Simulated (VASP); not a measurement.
# Ga2B4Ir3 (a cell with a defect) in VASP: notebook

One crystal, Ga2B4Ir3 (a cell with a defect), is run at these levels: RPBE; tasks: single point, molecular dynamics.

Everything below comes from runs of VASP 6.6.1. Logs are shortened: lines on timing, memory, paths and dates and some standing lists are left out, and cuts for length are marked.

## 1. Starting point

The cell holds a defect, 9 atoms: a = 5.372 Å, b = 5.362 Å, c = 5.934 Å, α = 104.95°, β = 104.79°, γ = 115.25°.

The cell was built by a generator and needn't be a form met in nature.

## 2. Single point, RPBE

INCAR reads:

```
SYSTEM = Ga2B4Ir3
PREC = Accurate ; ENCUT = 520
EDIFF = 1E-7 ; ISMEAR = -1
SIGMA = 0.1 ; LREAL = .False.
LASPH = .True. ; NELM = 80
ALGO = Fast ; ISIF = 2
LWAVE = .False. ; LCHARG = .True.
GGA = RP ; LELF = .True.
LVHAR = .True. ; NBANDS = 42
```

KPOINTS reads:

```
regular mesh
0
Gamma
  3 3 3
  0 0 0
```

POSCAR reads:

```
Ga2B4Ir3
1.0
    0.0142590000      4.5356860000      2.8784820000
    0.0021690000     -4.5295770000      2.8688590000
    5.2005600000      0.0039500000     -2.8586790000
B Ir Ga
4 3 2
Direct
    0.3415636209      0.6888389518      0.9989213763
    0.6989149277      0.3357828221      1.0115177710
    0.4395248102      0.5820840164      0.5222391965
    0.0787141349      0.9501034735      0.4896814652
    0.6300216210      0.6354744306      0.2635743415
    0.4064276207      0.9121275572      0.7698569662
    0.1613629762      0.6508405998      0.2640049249
    0.0172685151      0.0235985641      0.9923926621
    0.7651575025      0.2542380502      0.5034563926
```

Potentials or basis: VASP PAW PBE potentials, release 64 (B, Ir, Ga_d).

Run with:

```bash
$ cat potpaw_PBE.64/B/POTCAR potpaw_PBE.64/Ir/POTCAR potpaw_PBE.64/Ga_d/POTCAR > POTCAR
$ mpirun -np 1 vasp_std > vasp.out
```

OUTCAR:

```text
SYSTEM = Ga2B4Ir3
   PREC = Accurate
   ENCUT = 520
   EDIFF = 1E-7
   ISMEAR = -1
   LREAL = .False.
   LASPH = .True.
   NELM = 80
   ISIF = 2
   GGA = RP

 ion  position               nearest neighbor table
   1  0.342  0.689  0.999-   6 2.03   7 2.06   5 2.08
   2  0.699  0.336  0.012-   6 1.95   7 2.12   5 2.12
   3  0.440  0.582  0.522-   5 2.06   7 2.08   6 2.09
   4  0.079  0.950  0.490-   5 2.04   7 2.09   6 2.21
   5  0.630  0.635  0.264-   4 2.04   3 2.06   1 2.08   2 2.12   7 2.55   7 2.82   9 2.92   9 3.00
                             8 3.09
   6  0.406  0.912  0.770-   2 1.95   1 2.03   3 2.09   4 2.21   7 2.64   8 2.92   8 2.93   9 3.10

   7  0.161  0.651  0.264-   1 2.06   3 2.08   4 2.09   2 2.12   5 2.55   6 2.64   5 2.82   8 2.98
                             9 3.05   8 3.09
   8  0.017  0.024  0.992-   6 2.92   6 2.93   7 2.98   7 3.09   5 3.09
   9  0.765  0.254  0.503-   5 2.92   5 3.00   7 3.05   6 3.10

  LATTYP: Found a triclinic cell.
 ALAT       =     5.9633407689
 B/A-ratio  =     1.1563377005
 C/A-ratio  =     0.9637832128
 COS(alpha) =     0.0029353055
 COS(beta)  =     0.4869034590
 COS(gamma) =     0.6596736712

  Lattice vectors:

 A1 = (  -5.2169880000,  -0.0100590000,  -2.8886620000)
 A2 = (  -5.2027290000,   4.5256270000,  -0.0101800000)
 A3 = (  -0.0164280000,  -0.0061090000,  -5.7473410000)

Analysis of symmetry for initial positions (statically):
=====================================================================
 Subroutine PRICEL returns:
 Original cell was already a primitive cell.

 Routine SETGRP: Setting up the symmetry group for a
 triclinic supercell.

 Subroutine GETGRP returns: Found  1 space group operations
 (whereof  1 operations were pure point group operations)
 out of a pool of  2 trial point group operations.

The static configuration has the point symmetry C_1 .

Analysis of symmetry for dynamics (positions and initial velocities):
=====================================================================
 Subroutine PRICEL returns:
 Original cell was already a primitive cell.

 Routine SETGRP: Setting up the symmetry group for a
 triclinic supercell.

 Subroutine GETGRP returns: Found  1 space group operations
 (whereof  1 operations were pure point group operations)
 out of a pool of  2 trial point group operations.

The dynamic configuration has the point symmetry C_1 .

 Subroutine INISYM returns: Found  1 space group operations
 (whereof  1 operations are pure point group operations),
 and found     1 'primitive' translations

----------------------------------------------------------------------------------------

                                     Primitive cell

  volume of cell :     135.6901

  direct lattice vectors                    reciprocal lattice vectors
     0.014259000  4.535686000  2.878482000     0.095344302  0.109999754  0.173604054
     0.002169000 -4.529577000  2.868859000     0.095640312 -0.110623281  0.173837714
     5.200560000  0.003950000 -2.858679000     0.191985679 -0.000255462 -0.000548494

  length of vectors
     5.371993060  5.361662472  5.934465902     0.226558710  0.227165425  0.191986632

  position of ions in fractional coordinates (direct lattice)
     0.341563621  0.688838952  0.998921376
     0.698914928  0.335782822  0.011517771
     0.439524810  0.582084016  0.522239197
     0.078714135  0.950103474  0.489681465
     0.630021621  0.635474431  0.263574341
     0.406427621  0.912127557  0.769856966
     0.161362976  0.650840600  0.264004925
     0.017268515  0.023598564  0.992392662
     0.765157503  0.254238050  0.503456393

  ion indices of the primitive-cell ions
   primitive index   ion index
                 1           1
                 2           2
                 3           3
                 4           4
                 5           5
                 6           6
                 7           7
                 8           8
                 9           9

----------------------------------------------------------------------------------------

[... 48 lines left out ...]
   GGA     = RP    functional components
   LHFCALC =     F    Hartree Fock is set to
   AEXX    =    0.0000 exact exchange contribution
   IVDW    =     0    specifies the selected vdW correction
   LEPSILON=     F    determine dielectric tensor
   LRPA    =     F    only Hartree local field effects (RPA)
 non-spin polarized calculation
 RMM-DIIS sequential band-by-band and
  energy-cutoff  :      520.00
  volume of cell :      135.69
 maximum number of plane-waves:      3672
   NGX = 19   NGY = 19   NGZ = 23

 number of electron      65.0000004 magnetization

 Free energy of the ion-electron system (eV)
  ---------------------------------------------------
  ext. energy  EPLUGINS =         0.00000000
  ---------------------------------------------------
  free energy    TOTEN  =       -52.54128304 eV

  energy without entropy =      -52.40241058  energy(sigma->0) =      -52.47184681

 E-fermi :   5.5504     XC(G=0): -11.0484

 val. band max:        5.5229833239   @ k =   0.0000   0.0000   0.0000
 cond. band min:       5.5589013315   @ k =   0.3333   0.0000   0.0000
 fundamental gap:      0.0359180076
 Fermi energy:         5.5504164688

 k-point     1 :       0.0000    0.0000    0.0000
  band No.  band energies     occupation
      1      -9.4027      2.00000
      2      -9.3978      2.00000
      3      -9.3702      2.00000
      4      -9.3652      2.00000
      5      -9.3578      2.00000
      6      -9.3562      2.00000
[... 34 lines left out ...]
     41      10.1661      0.00000
     42      10.3579      0.00000

 k-point     2 :       0.3333    0.0000    0.0000
  band No.  band energies     occupation
      1      -9.4046      2.00000
      2      -9.3979      2.00000
      3      -9.3737      2.00000
      4      -9.3647      2.00000
      5      -9.3585      2.00000
      6      -9.3541      2.00000
[... 529 lines left out ...]
     41       9.4896      0.00000
     42      10.5219      0.00000

 k-point    14 :      -0.3333   -0.3333    0.3333
  band No.  band energies     occupation
      1      -9.4046      2.00000
      2      -9.3962      2.00000
      3      -9.3718      2.00000
      4      -9.3616      2.00000
      5      -9.3607      2.00000
      6      -9.3554      2.00000
[... 34 lines left out ...]
     41      10.1743      0.00000
     42      10.4820      0.00000

------------------------ aborting loop because EDIFF is reached ----------------------------------------

  FORCE on cell =-STRESS in cart. coord.  units (eV):
  Direction    XX          YY          ZZ          XY          YZ          ZX
  --------------------------------------------------------------------------------------
  -------------------------------------------------------------------------------------
  Total        5.2560751     -2.3789587      1.5685526     -1.6045257      1.6078790      0.8039379
  in kB       62.0617599    -28.0898511     18.5208803    -18.9456362     18.9852308      9.4925970
  external PRESSURE =      17.4975964 kB  Pullay stress =       0.0000000 kB

 VOLUME and BASIS-vectors are now :
 -----------------------------------------------------------------------------
  energy-cutoff  :      520.00
  volume of cell :      135.69
      direct lattice vectors                 reciprocal lattice vectors
     0.014259000  4.535686000  2.878482000     0.095344302  0.109999754  0.173604054
     0.002169000 -4.529577000  2.868859000     0.095640312 -0.110623281  0.173837714
     5.200560000  0.003950000 -2.858679000     0.191985679 -0.000255462 -0.000548494

 POSITION                                       TOTAL-FORCE (eV/Angst)
 -----------------------------------------------------------------------------------
      5.20132     -1.56698      0.10377         0.262287     -0.443707      0.616111
      0.07059      1.64915      2.94220         1.168373      0.149880      0.610150
      2.72347     -0.64098      1.44217         0.015285      0.060692      0.001745
      2.54980     -3.94461      1.55245         0.707717      0.176536      0.227721
      1.38110     -0.01981      2.88312         0.246671      2.498189      1.073151
      4.01146     -2.28508      1.58589        -0.009169     -0.211402     -1.002967
      1.37669     -2.21510      1.57695        -2.607859     -2.220407     -1.598592
      5.16129     -0.02465     -2.71952        -0.066693      0.062012     -0.065424
      2.62972      2.32091      1.49264         0.283388     -0.071793      0.138103
 -----------------------------------------------------------------------------------
    total drift:                                0.000026      0.000107      0.000761

  FREE ENERGIE OF THE ION-ELECTRON SYSTEM (eV)
  ---------------------------------------------------
  free  energy   TOTEN  =       -52.5412830425 eV

  energy  without entropy=      -52.4024105797  energy(sigma->0) =      -52.47184681
```

Run time: 5.2 min. Hardware: 1 thread of Intel Xeon Platinum 8488C (Sapphire Rapids), shared host; peak memory 0.3 GiB.

What came out:

- Free energy: -52.5413 eV
- Pressure: 1.7 GPa
- Largest force: 3.780 eV/Å
- Band gap on the k mesh: none (metal or under the smearing width)

Forces on the atoms (eV/Å):
```
B    0.262 -0.444  0.616
B    1.168  0.150  0.610
B    0.015  0.061  0.002
B    0.708  0.177  0.228
Ir   0.247  2.498  1.073
Ir  -0.009 -0.211 -1.003
Ir  -2.608 -2.220 -1.599
Ga  -0.067  0.062 -0.065
Ga   0.283 -0.072  0.138
```

Caveat: the k mesh is coarse (spacing up to 0.48 Å⁻¹), so the values aren't converged; the PAW data sets were made with another functional, which shifts forces and pressure a little.

## 3. Single point, RPBE

INCAR reads:

```
SYSTEM = Ga2B4Ir3
  PREC = Accurate
  ENCUT = 520
  EDIFF = 1E-7
  ISMEAR = -1
  SIGMA = 0.1
  LREAL = .FALSE.
  LASPH = .TRUE.
  NELM = 60
  ALGO = Normal
  ISIF = 2
  LWAVE = .FALSE.
  LCHARG = .FALSE.
  GGA = RP
  NBANDS = 42
```

KPOINTS reads:

```
Automatic mesh
0
G
  3 3 3
  0 0 0
```

POSCAR reads:

```
Ga2B4Ir3
1.0
    0.0142590000      4.5356860000      2.8784820000
    0.0021690000     -4.5295770000      2.8688590000
    5.2005600000      0.0039500000     -2.8586790000
B Ir Ga
4 3 2
Direct
    0.3656615089      0.7289690495      1.0070009573
    0.7385063847      0.3645777175      1.0482972734
    0.4543181249      0.5898327210      0.5395868004
    0.1345462831      0.9891003434      0.5094868910
    0.6348517782      0.6344850318      0.2651859512
    0.4013196974      0.9085409888      0.7676540521
    0.1525173149      0.6487267912      0.2588108141
    0.0184517764      0.0286659078      0.9908791976
    0.7683018777      0.2496797109      0.5082039681
```

Potentials or basis: VASP PAW PBE potentials, release 64 (B, Ir, Ga_d).

Run with:

```bash
$ cat potpaw_PBE.64/B/POTCAR potpaw_PBE.64/Ir/POTCAR potpaw_PBE.64/Ga_d/POTCAR > POTCAR
$ mpirun -np 1 vasp_std > vasp.out
```

Run time: 3.2 min. Hardware: 1 thread of Intel Xeon Platinum 8488C (Sapphire Rapids), shared host; peak memory 0.29 GiB.

It converged, with:

```yaml
Free_energy: -52.2550 eV
Pressure: 1.8 GPa
Largest_force: 4.117 eV/Å
Band_gap_on_the_k_mesh: none (metal or under the smearing width)
```

Forces in eV/Å, atoms in the order of the input:
```
B    2.071  0.683 -1.607
B   -2.692  0.248 -3.106
B   -0.793  0.013 -0.195
B   -0.701 -0.934 -0.750
Ir   1.226  0.371  1.577
Ir   1.023 -0.290  2.142
Ir  -0.300 -0.127  1.769
Ga   0.009  0.122  0.013
Ga   0.157 -0.087  0.158
```

Stress tensor (GPa, compression positive):
```
 7.08 -0.09 -0.25
-0.09 -2.70  3.15
-0.25  3.15  1.00
```

Levels at points of the mesh, in eV from the Fermi level:
```
           k point  band 30  band 31  band 32  band 33  band 34  band 35
(0.00, 0.00, 0.00)    -1.58    -1.48    -0.66    -0.17    -0.12     0.36
```

Caveat: the k mesh is coarse (spacing up to 0.48 Å⁻¹), so the values aren't converged; the PAW data sets were made with another functional, which shifts forces and pressure a little.

## 4. Single point, RPBE

INCAR reads:

```
SYSTEM = Ga2B4Ir3
PREC = Accurate
ENCUT = 520
EDIFF = 1E-7
ISMEAR = -1
SIGMA = 0.1
LREAL = .FALSE.
LASPH = .TRUE.
NELM = 60
ALGO = Normal
ISIF = 2
LWAVE = .FALSE.
LCHARG = .TRUE.
GGA = RP
LELF = .TRUE.
LVHAR = .TRUE.
NBANDS = 42
```

KPOINTS is that of step 3.

POSCAR reads:

```
Ga2B4Ir3
1.0
    0.0142590000      4.5356860000      2.8784820000
    0.0021690000     -4.5295770000      2.8688590000
    5.2005600000      0.0039500000     -2.8586790000
B Ir Ga
4 3 2
Direct
    0.3904420835      0.7596233116      1.0441996753
    0.7231801517      0.3337564799      1.0495152938
    0.4596209825      0.5893442463      0.5437183643
    0.1665356096      1.0194716083      0.5184597687
    0.6418326810      0.6350307503      0.2678924435
    0.3980584023      0.9069735065      0.7664333956
    0.1443438618      0.6476847918      0.2530894697
    0.0198386650      0.0335757615      0.9893777391
    0.7719458056      0.2458529112      0.5133946286
```

Run with:

```bash
$ cat potpaw_PBE.64/B/POTCAR potpaw_PBE.64/Ir/POTCAR potpaw_PBE.64/Ga_d/POTCAR > POTCAR
$ mpirun -np 1 vasp_std > vasp.out
```

Wall time 3.6 min (1 thread of Intel Xeon Platinum 8488C (Sapphire Rapids), shared host); peak memory 0.29 GiB.

It converged, with:

```
Free energy            : -52.5559 eV
Pressure               : -0.8 GPa
Largest force          : 2.177 eV/Å
Band gap on the k mesh : none (metal or under the smearing width)
```

Forces on the atoms (eV/Å):
```
B    0.294  0.383 -0.394
B   -1.352 -0.119 -1.703
B   -1.095 -0.147 -0.362
B   -1.143 -1.079 -0.692
Ir   1.374  0.064  0.972
Ir   1.425  0.514  0.693
Ir   0.253  0.210  1.201
Ga   0.054  0.169  0.052
Ga   0.189  0.005  0.232
```

Stress tensor (GPa, compression positive):
```
 5.13  0.21 -0.25
 0.21 -5.34  3.91
-0.25  3.91 -2.24
```

Levels at points of the mesh, in eV from the Fermi level:
```tsv
k point	band 31	band 32	band 33	band 34	band 35	band 36
(0.00, 0.00, 0.00)	-1.47	-0.59	-0.30	-0.09	0.37	0.81
```

Caveat: the k mesh is coarse (spacing up to 0.48 Å⁻¹), so the values aren't converged; the PAW data sets were made with another functional, which shifts forces and pressure a little. Spin-orbit coupling is left out, which matters for the levels of Ir.

## 5. Molecular dynamics, RPBE

INCAR reads:

```
SYSTEM = Ga2B4Ir3
ALGO = Fast
ANDERSEN_PROB = 0.0
EDIFF = 1E-5
ENCUT = 520
GGA = RP
IBRION = 0
ISIF = 2
ISMEAR = -1
ISYM = 0
LASPH = .TRUE.
LCHARG = .FALSE.
LREAL = .FALSE.
LWAVE = .FALSE.
MDALGO = 1
NELM = 100
NELMIN = 4
NSW = 30
POTIM = 1.0
PREC = Accurate
RANDOM_SEED = 322959 0 0
SIGMA = 0.1
TEBEG = 300.0
TEEND = 300.0
```

KPOINTS reads:

```
k-points
0
G
  3 3 3
  0 0 0
```

POSCAR reads:

```
Ga2B4Ir3
1.0
    0.0142590000      4.5356860000      2.8784820000
    0.0021690000     -4.5295770000      2.8688590000
    5.2005600000      0.0039500000     -2.8586790000
B Ir Ga
4 3 2
Direct
    0.3245820000      0.6637120000      0.9967820000
    0.6754510000      0.3214310000      0.9915170000
    0.4253920000      0.5740480000      0.5047670000
    0.0364510000      0.9201750000      0.4820290000
    0.6273810000      0.6360570000      0.2621290000
    0.4106270000      0.9149500000      0.7720440000
    0.1666760000      0.6518170000      0.2668960000
    0.0159310000      0.0182020000      0.9937200000
    0.7625650000      0.2595630000      0.4994420000
```

Run with:

```bash
$ cat potpaw_PBE.64/B/POTCAR potpaw_PBE.64/Ir/POTCAR potpaw_PBE.64/Ga_d/POTCAR > POTCAR
$ mpirun -np 1 vasp_std > vasp.out
```

Run time: 27 min. Hardware: 1 thread of Intel Xeon Platinum 8488C (Sapphire Rapids), shared host; peak memory 0.39 GiB.

The path:
```
step  potential energy change (eV)  largest force (eV/Å)  pressure (GPa)  volume (Å³)  temperature (K)
   1                        0.0000                5.6256            6.47       135.69              293
   2                       -0.0117                5.5002            6.45       135.69              304
   3                       -0.0584                5.3515            6.27       135.69              349
   4                       -0.1374                5.1951            5.96       135.69              425
   5                       -0.2430                5.0237            5.52       135.69              527
   6                       -0.3673                4.8314            5.00       135.69              646
   7                       -0.5010                4.6235            4.41       135.69              775
   8                       -0.6342                4.3974            3.81       135.69              903
   9                       -0.7578                4.1536            3.23       135.69             1022
  10                       -0.8637                3.8886            2.71       135.69             1124
  11                       -0.9459                3.6042            2.27       135.69             1204
  12                       -1.0005                3.3004            1.93       135.69             1256
  13                       -1.0260                2.9811            1.70       135.69             1281
  14                       -1.0231                2.6481            1.60       135.69             1278
  15                       -0.9944                2.3079            1.58       135.69             1251
  16                       -0.9446                2.5435            1.67       135.69             1203
  17                       -0.8797                2.9113            1.81       135.69             1141
  18                       -0.8066                3.2366            2.01       135.69             1070
  19                       -0.7325                3.5098            2.19       135.69              999
  20                       -0.6646                3.7262            2.40       135.69              934
  21                       -0.6089                3.8780            2.54       135.69              880
  22                       -0.5702                3.9611            2.66       135.69              843
  23                       -0.5511                3.9676            2.68       135.69              825
  24                       -0.5518                3.8932            2.67       135.69              825
  25                       -0.5704                3.7318            2.57       135.69              843
  26                       -0.6028                3.4822            2.46       135.69              874
  27                       -0.6433                3.1431            2.29       135.69              913
  28                       -0.6854                2.7198            2.15       135.69              953
  29                       -0.7226                2.4777            2.00       135.69              989
  30                       -0.7491                2.5012            1.91       135.69             1014
```

Caveat: the k mesh is coarse (spacing up to 0.48 Å⁻¹), so the values aren't converged; the PAW data sets were made with another functional, which shifts forces and pressure a little. The run has no spin-orbit coupling, so splittings on Ir are missing.
